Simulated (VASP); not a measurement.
# InS monolayer and its bilayer, part 5 of 5

Aim: relax InS monolayer, place its levels against the vacuum, then find how two sheets stack and bind.

VASP 6.6.1, plane waves and PAW; the level of theory is named at each step.

So far. Step 12 (A rigid stacking): Energy at zero smearing: -32.72792 eV. Step 13 (Relaxing the bilayer): The run ended after 20 ionic steps, 0.009 eV below its first step, once the forces on the free atoms met EDIFFG = -0.015.

## 14. Levels and bands of the bilayer

Level of this step: PBE with D3(BJ); plane waves and PAW (In, S) (VASP).

The same static run as for one sheet shows what the neighbour does to the levels.

The input, INCAR:

```
SYSTEM = InS
PREC = Normal
ENCUT = 350
EDIFF = 1E-06
NELM = 120
ISMEAR = 0
SIGMA = 0.03
LREAL = .FALSE.
ALGO = Fast
GGA = PE
IVDW = 12
NBANDS = 26
LORBIT = 11
LWAVE = .FALSE.
LCHARG = .FALSE.
KPAR = 4
IDIPOL = 3
LDIPOL = .TRUE.
DIPOL = 0.5 0.5 0.5
LVHAR = .TRUE.
LVACPOTAV = .TRUE.
NEDOS = 1500
```

The input, POSCAR:

```
InS
1.0
    3.8931376929      0.0000000000      0.0000000000
   -1.9465688465      3.3715561425      0.0000000000
    0.0000000000      0.0000000000     30.5013856936
In S
4 4
Direct
    0.3333333300      0.6666666700      0.3220589477
    0.3333333300      0.6666666700      0.4135058729
    0.6666666700      0.3333333300      0.5864977889
    0.6666666700      0.3333333300      0.6779464079
    0.6666666700      0.3333333300      0.2825217851
    0.6666666700      0.3333333300      0.4528119162
    0.0000000000      0.0000000000      0.5471761458
    0.0000000000      0.0000000000      0.7174811356
```

The input, KPOINTS:

```
Automatic mesh
0
Gamma
9 9 1
0 0 0
```

The input, KPOINTS_OPT:

```
Line mode
14
Line-mode
Reciprocal
  0.00000000   0.00000000   0.00000000 GAMMA
  0.50000000   0.00000000   0.00000000 M

  0.50000000   0.00000000   0.00000000 M
  0.33333333   0.33333333   0.00000000 K

  0.33333333   0.33333333   0.00000000 K
  0.00000000   0.00000000   0.00000000 GAMMA
```

Potentials, in the order of the species: In and S (PBE family, release 64).

Launch:

```bash
$ mpirun -np 4 vasp_std
```

The log of the run:

```text
[... set-up lines as in an earlier step ...]
 entering main loop
       N       E                     dE             d eps       ncg     rms          rms(c)
DAV:   1     0.210827110950E+03    0.21083E+03   -0.97221E+03   624   0.750E+02
DAV:   2    -0.102296322029E+01   -0.21185E+03   -0.20509E+03   890   0.162E+02
DAV:   3    -0.314632437157E+02   -0.30440E+02   -0.30132E+02   784   0.677E+01
DAV:   4    -0.324904893507E+02   -0.10272E+01   -0.10247E+01   802   0.152E+01
DAV:   5    -0.325261184841E+02   -0.35629E-01   -0.35617E-01   862   0.274E+00    0.127E+01
RMM:   6    -0.309043397255E+02    0.16218E+01   -0.28171E+00   641   0.550E+00    0.824E+00
RMM:   7    -0.308791104577E+02    0.25229E-01   -0.19927E+00   683   0.436E+00    0.276E+00
RMM:   8    -0.308050670773E+02    0.74043E-01   -0.43099E-01   649   0.250E+00    0.391E-01
RMM:   9    -0.307962076515E+02    0.88594E-02   -0.30253E-02   741   0.913E-01    0.259E-01
RMM:  10    -0.307970312087E+02   -0.82356E-03   -0.83260E-03   854   0.365E-01    0.190E-01
RMM:  11    -0.307975564788E+02   -0.52527E-03   -0.20953E-03   734   0.202E-01    0.121E-01
RMM:  12    -0.307972514688E+02    0.30501E-03   -0.88296E-04   770   0.127E-01    0.505E-02
RMM:  13    -0.307973463704E+02   -0.94902E-04   -0.43795E-04   852   0.780E-02    0.471E-02
RMM:  14    -0.307973379907E+02    0.83798E-05   -0.56491E-05   768   0.355E-02    0.198E-02
RMM:  15    -0.307973431065E+02   -0.51159E-05   -0.54238E-05   772   0.285E-02    0.970E-03
RMM:  16    -0.307973832524E+02   -0.40146E-04   -0.16233E-05   810   0.166E-02    0.941E-03
RMM:  17    -0.307973885902E+02   -0.53377E-05   -0.19520E-06   571   0.682E-03    0.559E-03
RMM:  18    -0.307974046600E+02   -0.16070E-04   -0.22928E-06   581   0.559E-03    0.549E-03
RMM:  19    -0.307974080249E+02   -0.33648E-05   -0.10288E-06   489   0.385E-03    0.526E-03
RMM:  20    -0.307974117753E+02   -0.37504E-05   -0.24987E-07   451   0.215E-03    0.197E-03
RMM:  21    -0.307974139281E+02   -0.21529E-05   -0.83594E-08   360   0.143E-03    0.535E-04
RMM:  22    -0.307974154449E+02   -0.15168E-05   -0.24179E-08   252   0.111E-03    0.417E-04
RMM:  23    -0.307974168282E+02   -0.13832E-05   -0.70533E-08   289   0.122E-03    0.674E-04
RMM:  24    -0.307974170367E+02   -0.20853E-06   -0.15280E-08   230   0.108E-03
 [... a notice as in an earlier step ...]

   1 F= -.32739257E+02 E0= -.32739257E+02  d E =-.330097E-11
 Start KPOINTS_OPT (optional k-point list driver)
k-point batch [1-12\42]
       N       E                     dE             ncg
DAV:   1     0.256414327055E+03   -0.36131E+04      624
DAV:   2    -0.218119160348E+04   -0.24376E+04      918
DAV:   3    -0.254558017126E+04   -0.36439E+03      794
DAV:   4    -0.255786698559E+04   -0.12287E+02      854
DAV:   5    -0.255828120722E+04   -0.41422E+00      864
DAV:   6    -0.255829709169E+04   -0.15884E-01      886
DAV:   7    -0.255829792931E+04   -0.83761E-03      926
DAV:   8    -0.255829795829E+04   -0.28980E-04      774
DAV:   9    -0.255829795873E+04   -0.43956E-06      640
[...]
k-point batch [37-42\42]
       N       E                     dE             ncg
DAV:   1     0.442222670626E+04   -0.38174E+03      312
DAV:   2     0.321354565321E+04   -0.12087E+04      468
DAV:   3     0.302687830884E+04   -0.18667E+03      396
DAV:   4     0.302085192197E+04   -0.60264E+01      440
DAV:   5     0.302063792469E+04   -0.21400E+00      432
DAV:   6     0.302062936600E+04   -0.85587E-02      472
DAV:   7     0.302062900166E+04   -0.36434E-03      440
DAV:   8     0.302062897905E+04   -0.22612E-04      416
DAV:   9     0.302062897893E+04   -0.12626E-06      304
```

It took 37 s on 4 MPI ranks of Intel Xeon 6975P-C (Granite Rapids), shared host; peak memory 1.1 GiB.

OUTCAR, selected parts (step 14):

```text
   NELECT =      36.0000    total number of electrons

 dipolmoment           0.000000      0.000000      0.001295 electrons x Angstroem

 E-fermi :  -1.2146

 k-point     1 :       0.0000    0.0000    0.0000
  band No.  band energies     occupation
    ...
     14      -2.3193      2.00000
     15      -2.2838      2.00000
     16      -2.2838      2.00000
     17      -2.0682      2.00000
     18      -1.3835      2.00000
     19       0.0236      0.00000
     20       0.5909      0.00000
     21       1.6235      0.00000
     22       1.6574      0.00000
     23       3.9071      0.00000
    ...

 Edisp (eV)   -1.94184

  Total       0.06094     0.06094     0.05483    -0.00000    -0.00000    -0.00000
  in kB       0.24388     0.24388     0.21943    -0.00000    -0.00000    -0.00000
  external pressure =        0.24 kB  Pullay stress =        0.00 kB

 POSITION                                       TOTAL-FORCE (eV/Angst)
 -----------------------------------------------------------------------------------
     -0.00000      2.24770      9.82324         0.000000     -0.000000     -0.007784
     -0.00000      2.24770     12.61250         0.000000     -0.000000      0.003691
      1.94657      1.12385     17.88900         0.000000     -0.000000     -0.004020
      1.94657      1.12385     20.67830         0.000000     -0.000000      0.007839
      1.94657      1.12385      8.61731         0.000000     -0.000000     -0.004343
      1.94657      1.12385     13.81139         0.000000     -0.000000      0.011303
      0.00000      0.00000     16.68963        -0.000000      0.000000     -0.011177
      0.00000      0.00000     21.88417        -0.000000      0.000000      0.004491
 -----------------------------------------------------------------------------------
    total drift:                               -0.000015      0.000008      0.000124

  FREE ENERGIE OF THE ION-ELECTRON SYSTEM (eV)
  ---------------------------------------------------
  free  energy   TOTEN  =       -32.7392570691 eV

  energy  without entropy=      -32.7392570691  energy(sigma->0) =      -32.73925707

 vacuum level on the upper side and lower side of the slab         4.801         4.783

[... 7 parts as in an earlier step ...]

[... 10 further parts left out ...]
```

Numbers from this step:

* electronic cycles: 24
* Fermi energy: -1.215 eV
* least gap on mesh and path: 1.372 eV
* least direct gap on mesh and path: 1.407 eV
* dipole moment: 0, 0, 0.001295 e·Å
* vacuum levels: 4.801, 4.783 eV
* ionisation potentials of the upper and lower face: 6.149, 6.131 eV
* electron affinities of the upper and lower face: 4.777, 4.759 eV

Electronic bands along the path, in eV, zero at the valence-band top; v1 is the highest filled band, c1 the lowest empty one:

| point | v4 | v3 | v2 | v1 | c1 | c2 | c3 | c4 |
| --- | --- | --- | --- | --- | --- | --- | --- | --- |
| Γ | -0.94 | -0.94 | -0.72 | -0.04 | 1.37 | 1.94 | 2.97 | 3.01 |
| 0.46 of the way | -1.41 | -1.33 | -0.44 | -0.17 | 2.57 | 2.70 | 3.10 | 3.25 |
| M | -1.86 | -1.77 | -1.15 | -1.05 | 1.98 | 2.12 | 2.45 | 2.60 |
| 0.46 of the way | -1.85 | -1.67 | -1.09 | -1.07 | 2.37 | 2.42 | 2.84 | 2.97 |
| K | -1.74 | -1.65 | -1.22 | -1.10 | 2.37 | 2.40 | 3.22 | 3.22 |
| 0.54 of the way | -1.70 | -1.67 | -0.42 | -0.25 | 2.85 | 2.91 | 3.36 | 3.41 |
| Γ | -0.94 | -0.94 | -0.72 | -0.04 | 1.37 | 1.94 | 2.97 | 3.01 |

Of the projections kept (In, S), the largest for each band there; the rest of the weight can lie on other orbitals:

| point | v4 | v3 | v2 | v1 | c1 | c2 | c3 | c4 |
| --- | --- | --- | --- | --- | --- | --- | --- | --- |
| Γ | S 0.77 | S 0.77 | S 0.63 | S 0.66 | In 0.53 | S 0.53 | In 0.79 | In 0.79 |
| M | S 0.69 | S 0.66 | In 0.63 | In 0.64 | In 0.67 | In 0.67 | In 0.68 | In 0.67 |
| K | S 0.71 | S 0.76 | In 0.77 | In 0.71 | In 0.70 | In 0.69 | In 0.67 | In 0.67 |
| Γ | S 0.77 | S 0.77 | S 0.63 | S 0.66 | In 0.53 | S 0.53 | In 0.79 | In 0.79 |

Zero at the Fermi level. The planar average of the electrostatic potential by height:

height (Å), planar average of the electrostatic potential (eV) and a bar from the least value:
```
        0       6.01 ##############################
        1       6.00 ##############################
        2       6.00 ##############################
        3       6.00 ##############################
        4       6.00 ##############################
        5       6.00 ##############################
        6       5.99 ##############################
        7       5.75 #############################
        8       0.37 ###################
        9      -8.90 #
       10      -6.21 ######
       11       2.05 ######################
       12      -3.12 ############
       13      -6.72 #####
       14      -7.18 ####
       15       4.87 ############################
       16       1.53 #####################
       17      -9.38 
       18      -6.45 ######
       19       1.63 #####################
       20      -2.43 ##############
       21      -6.60 #####
       22      -7.97 ###
       23       4.87 ############################
       24       5.96 ##############################
       25       6.01 ##############################
       26       6.02 ##############################
       27       6.02 ##############################
       28       6.02 ##############################
       29       6.02 ##############################
       30       6.02 ##############################
```

Density of states in the PAW spheres, an atom over height of the layer and energy from the Fermi level.

Values in states/eV, 22 rows by 8 columns, each cell a mean:
```
0.00 0.00 0.00 0.00 0.00 0.00 0.00 0.00
0.05 0.04 0.03 0.07 0.08 0.04 0.04 0.06
0.22 0.19 0.19 0.25 0.25 0.20 0.19 0.22
0.27 0.30 0.31 0.27 0.27 0.31 0.29 0.27
0.48 0.53 0.52 0.43 0.43 0.53 0.54 0.50
0.75 0.33 0.39 0.81 0.86 0.39 0.34 0.77
1.20 0.54 0.51 1.04 1.04 0.50 0.55 1.21
1.02 0.60 0.48 0.83 0.82 0.48 0.59 1.00
0.52 0.41 0.41 0.57 0.53 0.40 0.41 0.52
0.45 0.43 0.44 0.51 0.53 0.47 0.42 0.43
0.22 0.24 0.33 0.38 0.36 0.32 0.26 0.22
0.10 0.13 0.13 0.11 0.10 0.12 0.12 0.09
0.11 0.16 0.15 0.11 0.10 0.14 0.15 0.10
0.14 0.24 0.21 0.13 0.13 0.21 0.24 0.14
0.26 0.50 0.42 0.23 0.23 0.42 0.52 0.26
0.24 0.82 0.83 0.26 0.27 0.88 0.86 0.25
0.20 0.77 0.88 0.26 0.24 0.83 0.71 0.19
0.00 0.00 0.00 0.00 0.00 0.00 0.00 0.00
0.00 0.00 0.00 0.00 0.00 0.00 0.00 0.00
0.00 0.00 0.00 0.00 0.00 0.00 0.00 0.00
0.00 0.00 0.00 0.00 0.00 0.00 0.00 0.00
0.00 0.00 0.00 0.00 0.00 0.00 0.00 0.00
```
Columns: height of the layer (Å) from 8.6 to 21.9 (not evenly spaced); rows upwards: energy from the Fermi level (eV) from -7.9 to 0.5.

The map of layer states is cut here 0.5 eV above the Fermi level, so it leaves out the states above that.

The vacuum level lies 6.15 eV above the highest filled level at the upper face; both faces agree, as the slab has next to no dipole.

The program found no field-free point at its default tolerance, but its printed level agrees with the flat part of the planar average.

## 15. Putting the energies together

This step: monolayer and bilayer, PBE + D3(BJ); plane waves and PAW (VASP 6.6.1).

Derived from the runs above.

Numbers from this step:

* polarisability per area of the slab or monolayer: 0.5402 Å
* gap with spin orbit: 1.856 eV
* binding energy: -17.83 meV/Å²
* interlayer gap: 2.878 Å
* bilayer gap: 1.372 eV
* bilayer level below vacuum: 6.149 eV
* lattice a: 3.893 Å
* lattice b: 3.893 Å
* thickness: 5.201 Å
* monolayer gap: 1.852 eV
* ionisation potential at the upper face: 6.438 eV

VASP counts both for electrons: a positive EFIELD is a field along -c, and a positive dipole, in electrons times A, points along -c. Field, by row:

| EFIELD (eV/Å) | dipole along z of the monolayer (e Å) | energy change of the monolayer (eV) |
| --- | --- | --- |
| -0.1 | -0.04924 | -0.002461 |
| 0 | 0 | 0 |
| 0.1 | 0.04924 | -0.002461 |

Rigid sheets, 3.1 Å apart. Stackings, by row:

| stacking | energy above the lowest (meV/Å²) |
| --- | --- |
| same orientation, shift 0.33 0.67 | 0 |
| turned by 180 degrees, shift 0.00 0.00 | 0.01238 |
| turned by 180 degrees, shift 0.67 0.33 | 0.1927 |
| turned by 180 degrees, shift 0.33 0.67 | 12.15 |
| same orientation, shift 0.00 0.00 | 12.39 |

The polarisability is the slope of the dipole against the field, as a volume for each unit of area.

## 16. What came out

```yaml
lattice_a: 3.89 Å
monolayer_gap: 1.85 eV
gap_with_spin_orbit: 1.86 eV
binding_energy: -17.8 meV/Å²
interlayer_gap: 2.88 Å
bilayer_gap: 1.37 eV
polarisability_per_area_of_the_slab_or_monolayer: 0.540 Å
```

What this shows: The monolayer relaxes to a = 3.893 Å and has a gap of 1.85 eV. The ionisation potential is 6.44 eV at both faces. Of 5 rigid stackings the lowest has the upper sheet in the same orientation and shifted by (0.33, 0.67) in cell vectors, and the highest lies 12.4 meV/Å² above it. Relaxed, the sheets lie 2.88 Å apart and bind by 17.8 meV/Å². The next stacking lies close, and only the lowest was relaxed, so the order could change. The second sheet narrows the gap, to 1.37 eV. All runs are without spin polarisation. The bilayer keeps the monolayer's lattice, and only high-symmetry stackings were tried. Semilocal gaps are too small. Levels against the vacuum, binding and the bilayer's gap are without spin-orbit coupling.

[Lines on the potential files, build, host, timing and source positions are cut from VASP's logs without a mark.]

[Logs are printed without paths, hosts, clocks, repeated set-up lines and the standing remarks that a program may print on its own settings, such as how far it seeks lower states.]

[Hosts, paths, dates, database ids (printed as entryN), source tags and the programs' standing remarks are cut or masked in the printed files.]

[Runs that stopped without an error message from VASP are left out.]

[In band tables of VASP the shares of atoms and orbitals are scaled to a sum of 1 inside the atoms' spheres.]
